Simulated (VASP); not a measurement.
All values below come from PBE GGA, VASP's PBE PAW potentials (set 64) (plane waves; VASP).

VASP input:

**POSCAR**
```
MgSe(100) slab
1
    3.8919606526     0.0000000000     0.0000000000
    0.0000000000     3.8919606526    -0.0000000000
   -0.0000000000    -0.0000000000    26.1291809284
Mg Se
4 4
Direct
  0.0000000000   0.5000000000   0.3420140000
  0.5000000000   0.0000000000   0.4473380000
  0.0000000000   0.5000000000   0.5526620000
  0.5000000000   0.0000000000   0.6579860000
  0.0000000000   0.5000000000   0.4473380000
  0.5000000000   0.0000000000   0.3420140000
  0.0000000000   0.5000000000   0.6579860000
  0.5000000000   0.0000000000   0.5526620000
```

**KPOINTS**
```
Automatic mesh
0
Gamma
5 5 1
0 0 0
```

**INCAR**
```
ALGO = Normal
DIPOL = 0.5 0.5 0.5
EDIFF = 1E-5
EDIFFG = -0.03
ENCUT = 400
GGA = PE
IBRION = 2
IDIPOL = 3
ISIF = 2
ISMEAR = 0
LASPH = .TRUE.
LCHARG = .FALSE.
LDIPOL = .TRUE.
LMAXMIX = 4
LREAL = .FALSE.
LWAVE = .TRUE.
NELM = 100
NELMIN = 4
NSW = 50
PREC = Normal
SIGMA = 0.05
SYSTEM = MgSe(100) slab
```

POTCAR, in this order: Mg Se (PBE.64 set). Program: vasp_std.

What VASP printed:

File OSZICAR:
```
       N       E                     dE             d eps       ncg     rms          rms(c)
DAV:   1     0.193236152407E+03    0.19324E+03   -0.89958E+03   252   0.904E+02
DAV:   2    -0.140755571394E+01   -0.19464E+03   -0.18816E+03   401   0.175E+02
DAV:   3    -0.298573878448E+02   -0.28450E+02   -0.28226E+02   312   0.735E+01
DAV:   4    -0.308936199693E+02   -0.10362E+01   -0.10337E+01   302   0.174E+01
DAV:   5    -0.309230416454E+02   -0.29422E-01   -0.29410E-01   331   0.273E+00    0.606E+00
DAV:   6    -0.294635087346E+02    0.14595E+01   -0.23526E+00   292   0.593E+00    0.379E+00
DAV:   7    -0.291837073060E+02    0.27980E+00   -0.11292E+00   292   0.434E+00    0.173E+00
DAV:   8    -0.291814683056E+02    0.22390E-02   -0.81413E-02   321   0.145E+00    0.275E-01
DAV:   9    -0.291812104631E+02    0.25784E-03   -0.54020E-03   307   0.403E-01    0.211E-01
DAV:  10    -0.291813552416E+02   -0.14478E-03   -0.94361E-04   321   0.159E-01    0.134E-01
DAV:  11    -0.291814511370E+02   -0.95895E-04   -0.25604E-03   292   0.225E-01    0.818E-02
DAV:  12    -0.291814667327E+02   -0.15596E-04   -0.42391E-04   323   0.101E-01    0.770E-02
DAV:  13    -0.291816044850E+02   -0.13775E-03   -0.44170E-04   343   0.120E-01    0.377E-02
DAV:  14    -0.291817598321E+02   -0.15535E-03   -0.13245E-04   282   0.650E-02    0.410E-02
DAV:  15    -0.291818539048E+02   -0.94073E-04   -0.95446E-05   301   0.533E-02    0.236E-02
DAV:  16    -0.291820791684E+02   -0.22526E-03   -0.46110E-05   277   0.374E-02    0.634E-03
DAV:  17    -0.291821414450E+02   -0.62277E-04   -0.71439E-06   205   0.130E-02    0.858E-03
DAV:  18    -0.291821898291E+02   -0.48384E-04   -0.64108E-06   213   0.119E-02    0.152E-03
DAV:  19    -0.291821985578E+02   -0.87288E-05   -0.36068E-06   191   0.914E-03
   1 F= -.29182199E+02 E0= -.29182199E+02  d E =-.291822E+02
       N       E                     dE             d eps       ncg     rms          rms(c)
DAV:   1    -0.292298959957E+02   -0.47706E-01   -0.96743E-01   262   0.486E+00    0.331E-01
DAV:   2    -0.292328960559E+02   -0.30001E-02   -0.47352E-02   302   0.111E+00    0.173E-01
DAV:   3    -0.292325457900E+02    0.35027E-03   -0.20792E-03   319   0.271E-01    0.139E-01
DAV:   4    -0.292323641446E+02    0.18165E-03   -0.43286E-04   295   0.126E-01    0.752E-02
DAV:   5    -0.292322697809E+02    0.94364E-04   -0.36039E-04   292   0.125E-01    0.174E-02
DAV:   6    -0.292323030554E+02   -0.33275E-04   -0.13322E-04   292   0.591E-02    0.128E-02
DAV:   7    -0.292323214344E+02   -0.18379E-04   -0.42778E-06   191   0.103E-02    0.888E-03
DAV:   8    -0.292323702748E+02   -0.48840E-04   -0.10460E-05   223   0.151E-02    0.302E-03
DAV:   9    -0.292324059345E+02   -0.35660E-04   -0.45564E-06   199   0.815E-03    0.248E-03
DAV:  10    -0.292324340749E+02   -0.28140E-04   -0.34412E-06   215   0.491E-03    0.194E-03
DAV:  11    -0.292324596626E+02   -0.25588E-04   -0.32118E-06   194   0.486E-03    0.504E-04
DAV:  12    -0.292324692439E+02   -0.95813E-05   -0.16071E-06   191   0.283E-03
   2 F= -.29232469E+02 E0= -.29232469E+02  d E =-.502707E-01
       N       E                     dE             d eps       ncg     rms          rms(c)
DAV:   1    -0.292791341915E+02   -0.46675E-01   -0.86895E+00   272   0.145E+01    0.104E+00
DAV:   2    -0.293061410624E+02   -0.27007E-01   -0.43225E-01   297   0.330E+00    0.547E-01
DAV:   3    -0.293028826020E+02    0.32585E-02   -0.18782E-02   324   0.787E-01    0.435E-01
DAV:   4    -0.293015493950E+02    0.13332E-02   -0.35827E-03   308   0.353E-01    0.249E-01
DAV:   5    -0.293010938407E+02    0.45555E-03   -0.33061E-03   292   0.359E-01    0.642E-02
DAV:   6    -0.293013745980E+02   -0.28076E-03   -0.12128E-03   302   0.173E-01    0.403E-02
DAV:   7    -0.293015245385E+02   -0.14994E-03   -0.73485E-05   317   0.386E-02    0.230E-02
DAV:   8    -0.293017069253E+02   -0.18239E-03   -0.75113E-05   277   0.348E-02    0.141E-02
DAV:   9    -0.293018460752E+02   -0.13915E-03   -0.20557E-05   247   0.173E-02    0.557E-03
DAV:  10    -0.293019947147E+02   -0.14864E-03   -0.31481E-05   250   0.183E-02    0.385E-03
DAV:  11    -0.293020700478E+02   -0.75333E-04   -0.13429E-05   226   0.113E-02    0.346E-03
DAV:  12    -0.293020922053E+02   -0.22157E-04   -0.27883E-06   204   0.503E-03    0.191E-03
DAV:  13    -0.293021076379E+02   -0.15433E-04   -0.31995E-06   192   0.421E-03    0.420E-04
DAV:  14    -0.293021095557E+02   -0.19179E-05   -0.39230E-07   186   0.189E-03
   3 F= -.29302110E+02 E0= -.29302110E+02  d E =-.119911E+00
       N       E                     dE             d eps       ncg     rms          rms(c)
DAV:   1    -0.293220404718E+02   -0.19933E-01   -0.94139E-01   252   0.497E+00    0.337E-01
DAV:   2    -0.293261312576E+02   -0.40908E-02   -0.49678E-02   277   0.106E+00    0.184E-01
DAV:   3    -0.293260242259E+02    0.10703E-03   -0.74715E-04   321   0.159E-01    0.150E-01
DAV:   4    -0.293259791914E+02    0.45035E-04   -0.29516E-04   282   0.970E-02    0.654E-02
DAV:   5    -0.293259945095E+02   -0.15318E-04   -0.15404E-04   321   0.623E-02    0.965E-03
DAV:   6    -0.293259985672E+02   -0.40577E-05   -0.27409E-05   261   0.259E-02
   4 F= -.29325999E+02 E0= -.29325999E+02  d E =-.238890E-01
       N       E                     dE             d eps       ncg     rms          rms(c)
DAV:   1    -0.293261209948E+02   -0.12649E-03   -0.54010E+00   257   0.119E+01    0.850E-01
DAV:   2    -0.293499122494E+02   -0.23791E-01   -0.28901E-01   287   0.256E+00    0.447E-01
DAV:   3    -0.293492814438E+02    0.63081E-03   -0.44186E-03   324   0.390E-01    0.362E-01
DAV:   4    -0.293490421291E+02    0.23931E-03   -0.16945E-03   287   0.234E-01    0.159E-01
DAV:   5    -0.293491527617E+02   -0.11063E-03   -0.86860E-04   321   0.151E-01    0.248E-02
DAV:   6    -0.293491724243E+02   -0.19663E-04   -0.15625E-04   282   0.619E-02    0.242E-02
DAV:   7    -0.293491848520E+02   -0.12428E-04   -0.21961E-05   208   0.232E-02    0.144E-02
DAV:   8    -0.293492092102E+02   -0.24358E-04   -0.13814E-05   216   0.209E-02    0.584E-03
DAV:   9    -0.293492156679E+02   -0.64577E-05   -0.35762E-06   186   0.105E-02
   5 F= -.29349216E+02 E0= -.29349216E+02  d E =-.471061E-01
       N       E                     dE             d eps       ncg     rms          rms(c)
DAV:   1    -0.293555658907E+02   -0.63567E-02   -0.26940E-01   252   0.254E+00    0.274E-01
DAV:   2    -0.293566034302E+02   -0.10375E-02   -0.12160E-02   277   0.595E-01    0.590E-02
DAV:   3    -0.293565656959E+02    0.37734E-04   -0.29290E-04   287   0.102E-01    0.359E-02
DAV:   4    -0.293565974711E+02   -0.31775E-04   -0.21301E-04   288   0.744E-02    0.113E-02
DAV:   5    -0.293566040903E+02   -0.66192E-05   -0.25980E-05   263   0.274E-02
   6 F= -.29356604E+02 E0= -.29356604E+02  d E =-.738842E-02
       N       E                     dE             d eps       ncg     rms          rms(c)
DAV:   1    -0.293570499416E+02   -0.45247E-03   -0.33406E-02   252   0.894E-01    0.978E-02
DAV:   2    -0.293571937958E+02   -0.14385E-03   -0.15304E-03   277   0.210E-01    0.203E-02
DAV:   3    -0.293571939282E+02   -0.13241E-06   -0.33908E-05   282   0.350E-02    0.123E-02
DAV:   4    -0.293572013753E+02   -0.74471E-05   -0.21971E-05   197   0.258E-02
   7 F= -.29357201E+02 E0= -.29357201E+02  d E =-.798571E-02
```

### OUTCAR
```
------------------------ aborting loop because EDIFF is reached ----------------------------------------
  FORCE on cell =-STRESS in cart. coord.  units (eV):
  Direction    XX          YY          ZZ          XY          YZ          ZX
  --------------------------------------------------------------------------------------
  Total       -2.5193853     -2.5193853     -0.0619999      0.0000000      0.0000000      0.0000000
  in kB      -10.1986455    -10.1986455     -0.2509799      0.0000000      0.0000000      0.0000000
  external PRESSURE =      -6.8827569 kB  Pullay stress =       0.0000000 kB
  volume of cell :      395.79
      direct lattice vectors                 reciprocal lattice vectors
     3.891960653  0.000000000  0.000000000     0.256939905  0.000000000  0.000000000
     0.000000000  3.891960653  0.000000000     0.000000000  0.256939905  0.000000000
     0.000000000  0.000000000 26.129180928     0.000000000  0.000000000  0.038271387
 POSITION                                       TOTAL-FORCE (eV/Angst)
 -----------------------------------------------------------------------------------
      0.00000      1.94598      9.12232         0.000000      0.000000     -0.008221
      1.94598      0.00000     11.55684        -0.000000      0.000000      0.000201
      0.00000      1.94598     14.57234         0.000000     -0.000000     -0.000201
      1.94598      0.00000     17.00687         0.000000      0.000000      0.008221
      3.89196      1.94598     11.75117        -0.000000      0.000000     -0.023989
      1.94598      0.00000      8.81996         0.000000      0.000000      0.018459
      0.00000      1.94598     17.30922         0.000000      0.000000     -0.018459
      1.94598      0.00000     14.37801         0.000000      0.000000      0.023989
 -----------------------------------------------------------------------------------
    total drift:                               -0.000000     -0.000000      0.000000
  FREE ENERGIE OF THE ION-ELECTRON SYSTEM (eV)
  ---------------------------------------------------
  free  energy   TOTEN  =       -29.3572013753 eV

  energy  without entropy=      -29.3572013753  energy(sigma->0) =      -29.35720138

 reached required accuracy - stopping structural energy minimisation
```
(Selected blocks of OUTCAR.)

### CONTCAR
```
MgSe(100) slab
   1.00000000000000
     3.8919606525999999    0.0000000000000000    0.0000000000000000
     0.0000000000000000    3.8919606525999999    0.0000000000000000
     0.0000000000000000    0.0000000000000000   26.1291809284000003
  Mg              Se
     4     4
Direct
     0.0000000000000000    0.5000000000000000    0.3491236761453271
     0.5000000000000000    0.0000000000000000    0.4422962483981865
     0.0000000000000000    0.5000000000000000    0.5577037516018134
     0.5000000000000000    0.0000000000000000    0.6508763238546731
     1.0000000000000000    0.5000000000000000    0.4497334823453876
     0.5000000000000000    0.0000000000000000    0.3375522184691913
     0.0000000000000000    0.5000000000000000    0.6624477815308087
     0.5000000000000000    0.0000000000000000    0.5502665176546124
```

The cell is a thin slab with vacuum, built from MgSe (rock salt): (100) face.
